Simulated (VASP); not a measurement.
MgTe (zinc blende): the lattice constant a from VASP (plane waves, PAW) at several levels of theory. Static lattice.

```csv
level,lattice constant a (Å)
LDA,6.367
PBE,6.508
PBEsol,6.441
HSEsol,6.410
```

The cell of the LDA run:

```
CELL_PARAMETERS angstrom
      0.00000     3.18350     3.18350
      3.18350     0.00000     3.18350
      3.18350     3.18350     0.00000
ATOMIC_POSITIONS crystal
  Mg 0.00000 0.00000 0.00000
  Te 0.25000 0.25000 0.25000
```

Only levels that ran to the end are used. Left out are those held back, those with too coarse a band path, GW runs whose mesh misses a band edge, hybrids' fits of cells that aren't cubic and levels without matching references; a question may draw on a part of the rest.

The compound is MgTe in the zinc blende structure, whereas wurtzite is the usual form.
